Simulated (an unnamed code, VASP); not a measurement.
# SiGe in two plane-wave programs, part 2 of 2

One calculation is typed for both programs; each brings its own data sets and cutoff. How far apart do they land? The cell is generated by rule, not measured, and may not be a known phase. The cell is taken from a series of runs on this material, whose earlier steps may have relaxed or scaled it; both programs get it as it stands.

VASP 6.6.1 and the unnamed code.

So far. Step 3 (unnamed code: single point, r2SCAN): The run ends at a pressure of 0.49 GPa, with forces up to 0.073 eV/Å.

**5. VASP: single point, r2SCAN**

Level of this step: r2SCAN; plane waves and PAW (Ge_d, Si); invented cell (VASP).

With cell and atoms fixed, the geometry can't cause a difference; cores, projectors, grids and the points listed under the comparison can.

Contents of INCAR:

```
SYSTEM = SiGe
PREC = Accurate
ENCUT = 550
EDIFF = 1E-06
NELM = 120
ISMEAR = 1
SIGMA = 0.2
LREAL = .FALSE.
ALGO = Normal
METAGGA = R2SCAN
LASPH = .TRUE.
NBANDS = 44
LORBIT = 11
LWAVE = .FALSE.
LCHARG = .FALSE.
ISIF = 2
GGA_COMPAT = .FALSE.
LMIXTAU = .TRUE.
KPAR = 2
```

Contents of POSCAR:

```
SiGe
1.0
   -4.2174392190      0.0000030808      0.0000000000
    0.0000000000      0.0000000000     -5.4161343387
   -0.0000053361     -7.3048190051      0.0000000000
Ge Si
4 4
Direct
    0.5000000000      0.7351908882      0.1666666667
    0.0000000000      0.7648091118      0.6666666667
    0.0000000000      0.2648091118      0.3333333333
    0.5000000000      0.2351908882      0.8333333333
    0.0000000000      0.7241513058      0.3333333333
    0.5000000000      0.7758486942      0.8333333333
    0.5000000000      0.2758486942      0.1666666667
    0.0000000000      0.2241513058      0.6666666667
```

Contents of KPOINTS:

```
Automatic mesh
0
Gamma
8 8 6
0 0 0
```

Potentials, in the order of the species: Ge_d and Si (PBE family, release 64).

On the command line:

```console
> mpirun -np 2 vasp_std
```

Numbers of over 12 decimals in the logs are rounded to 6 here.

What it wrote:

```text
[banner, memory and clock lines left out]
running    2 mpi-ranks, on    1 nodes
[...]
[... a notice as in an earlier step ...]

 LDA part: xc-table for (None), standard interpolation
 POSCAR, INCAR and KPOINTS ok, starting setup
[...]
entering main loop
       N       E                     dE             d eps       ncg     rms          rms(c)
DAV:   1     0.712672259445E+03    0.71267E+03   -0.35862E+04 10728   0.379E+03
DAV:   2     0.483920339202E+02   -0.66428E+03   -0.64587E+03  8800   0.992E+02
DAV:   3    -0.852366610415E+02   -0.13363E+03   -0.13046E+03  9760   0.228E+02
DAV:   4    -0.946421800746E+02   -0.94055E+01   -0.92470E+01 10684   0.656E+01
[...]
DAV:  18    -0.868610071444E+02    0.25565E-05   -0.14788E-05  7680   0.278E-02    0.193E-03
DAV:  19    -0.868610118629E+02   -0.47185E-05   -0.21334E-06  7160   0.107E-02    0.132E-03
DAV:  20    -0.868610126767E+02   -0.81381E-06   -0.83502E-07  5384   0.811E-03
   1 F= -.86861013E+02 E0= -.86862606E+02  d E =0.478069E-02
```

From OUTCAR (step 5):

```text
  Total       -0.2709733     -1.1938101      5.6167392     -0.0000007      0.0000000      0.0000000
  in kB       -2.6018926    -11.4629949     53.9320736     -0.0000065      0.0000000      0.0000000
  external PRESSURE =      13.2890620 kB  Pullay stress =       0.0000000 kB

 POSITION                                       TOTAL-FORCE (eV/Angst)
 -----------------------------------------------------------------------------------
     -2.10872     -1.21747     -3.98189         0.000000      0.039519     -0.138222
     -0.00000     -4.86988     -4.14231         0.000000      0.039519      0.138222
     -0.00000     -2.43494     -1.43424        -0.000000     -0.039519      0.138222
     -2.10872     -6.08735     -1.27383        -0.000000     -0.039519     -0.138222
     -0.00000     -2.43494     -3.92210        -0.000000     -0.053226     -0.228397
     -2.10872     -6.08735     -4.20210        -0.000000     -0.053226      0.228397
     -2.10872     -1.21747     -1.49403         0.000000      0.053226      0.228397
     -0.00000     -4.86988     -1.21403         0.000000      0.053226     -0.228397
 -----------------------------------------------------------------------------------
    total drift:                               -0.000000      0.000000      0.000000

  FREE ENERGIE OF THE ION-ELECTRON SYSTEM (eV)
  ---------------------------------------------------
  free  energy   TOTEN  =       -86.8610126767 eV

  energy  without entropy=      -86.8657933645  energy(sigma->0) =      -86.86260624

[... 2 parts as in an earlier step ...]

[... 1 further part left out ...]
[key lines of the parts left out:]
E-fermi :   5.3542
```

The run ends at a pressure of 1.33 GPa, with forces up to 0.23 eV/Å.

**6. The unnamed code: single point, r2SCAN**

The same cell, functional, mesh and smearing now go to the unnamed code, which takes its cutoff from its data sets.

The cell is taken from a series of runs on this material, whose earlier steps may have relaxed or scaled it; both programs get it as it stands.

Contents of input.yaml:

```yaml
crystal:
  lattice:
    - [-4.217439219, 3.0808e-06, 0.0]
    - [0.0, 0.0, -5.4161343387]
    - [-5.3361e-06, -7.3048190051, 0.0]
  atoms:
    - { symbol: Ge, position: [0.5, 0.7351908882, 0.1666666667] }
    - { symbol: Ge, position: [0.0, 0.7648091118, 0.6666666667] }
    - { symbol: Ge, position: [0.0, 0.2648091118, 0.3333333333] }
    - { symbol: Ge, position: [0.5, 0.2351908882, 0.8333333333] }
    - { symbol: Si, position: [0.0, 0.7241513058, 0.3333333333] }
    - { symbol: Si, position: [0.5, 0.7758486942, 0.8333333333] }
    - { symbol: Si, position: [0.5, 0.2758486942, 0.1666666667] }
    - { symbol: Si, position: [0.0, 0.2241513058, 0.6666666667] }
kpoints:
  mp_grid: { grid: [8, 8, 6] }
hamiltonian:
  xc: r2scan
scf:
  occupations: { method: methfessel_paxton, width: 0.2 }
output:
  forces: true
  stress: true
  eigenvalues: true
```

On the command line:

```console
> dft run input.yaml --threads 4 --pin off --max-ram 7168MiB --backend cpu --events-out ev --progress --plain --runs-dir out
```

What it wrote:

```text
[...]
Crystal: 8 atoms, lattice volume = 166.858 Å³
Basis set: ecut = 500 eV, 4255 PW (Γ), exchange–correlation on 128×160×216 points (64 copies of the dense FFT grid, shifted against one another)
Bands: 44, of which v1, the nominal top of the filled ones, is band 36 counted from 1 (35 counted from 0)
Symmetry: 8 space group operations
[...]
k-points: 100 of 384
[...]
k-point 0: bands = [... 32 lower, 5.5422, 6.1922, 6.3211, 7.4847, 7.4999, 8.6645, 9.1179, 9.1996, ... 4 higher]
  k-point 1: bands = [... 32 lower, 6.1536, 6.2338, 6.3795, 6.7954, 7.3761, 8.4103, 9.0924, 9.4623, ... 4 higher]
  k-point 2: bands = [... 32 lower, 5.6828, 6.3124, 6.5488, 6.8708, 7.1120, 7.8158, 9.3489, 10.1752, ... 4 higher]
  k-point 99: bands = [... 32 lower, 7.1512, 7.1512, 7.1512, 7.1512, 8.4494, 8.4494, 8.4494, 8.4494, ... 4 higher]
[key lines of the parts left out:]
SCF converged after 7 iterations
Free energy (F): -19764.176485 eV
Fermi energy:    7.498021 eV
P = ⅓ Tr σ = 1.3600 GPa (13.600 kbar)
```

The job ended after 17 s (4 threads of Arm Neoverse V2, shared host; peak memory 1.2 GiB).

The run ends at a pressure of 1.36 GPa, with forces up to 0.23 eV/Å.

**7. Differences**

Both answers:

```tsv
quantity	unnamed code	VASP	difference
pressure (GPa)	1.36	1.33	+0.03
```

Forces (eV/Å; atoms numbered as in POSCAR):

```tsv
atom	unnamed code x, y, z	VASP x, y, z
Ge1	0.000, 0.036, -0.137	0.000, 0.040, -0.138
Ge2	0.000, 0.036, 0.137	0.000, 0.040, 0.138
Ge3	0.000, -0.036, 0.137	0.000, -0.040, 0.138
Ge4	0.000, -0.036, -0.137	0.000, -0.040, -0.138
Si5	0.000, -0.053, -0.227	0.000, -0.053, -0.228
Si6	0.000, -0.053, 0.227	0.000, -0.053, 0.228
Si7	0.000, 0.053, 0.227	0.000, 0.053, 0.228
Si8	0.000, 0.053, -0.227	0.000, 0.053, -0.228
```

The forces differ by 1.6 meV/Å r.m.s., which is 1.4 % of the r.m.s. force of 0.11 eV/Å (both taken over all components).

**8. What came out**

```
r.m.s. force difference (single point, r2SCAN) : 1.8 meV/Å
r.m.s. force difference (single point, r2SCAN) : 1.6 meV/Å
```

**Reading.** The r.m.s. force difference is 1.8 meV/Å (single point, r2SCAN), within the 12 meV/Å picked in this series as the mark of a large difference. Differences of this kind measure data sets and numerical settings, not the functional's error against experiment.

[Lines on the potential files, build, host, timing and source positions are cut from VASP's logs without a mark.]

[Logs are printed without paths, hosts, clocks, repeated set-up lines and the standing remarks that a program may print on its own settings, such as how far it seeks lower states.]

[Hosts, paths, dates, database ids (printed as entryN), source tags and the programs' standing remarks are cut or masked in the printed files.]
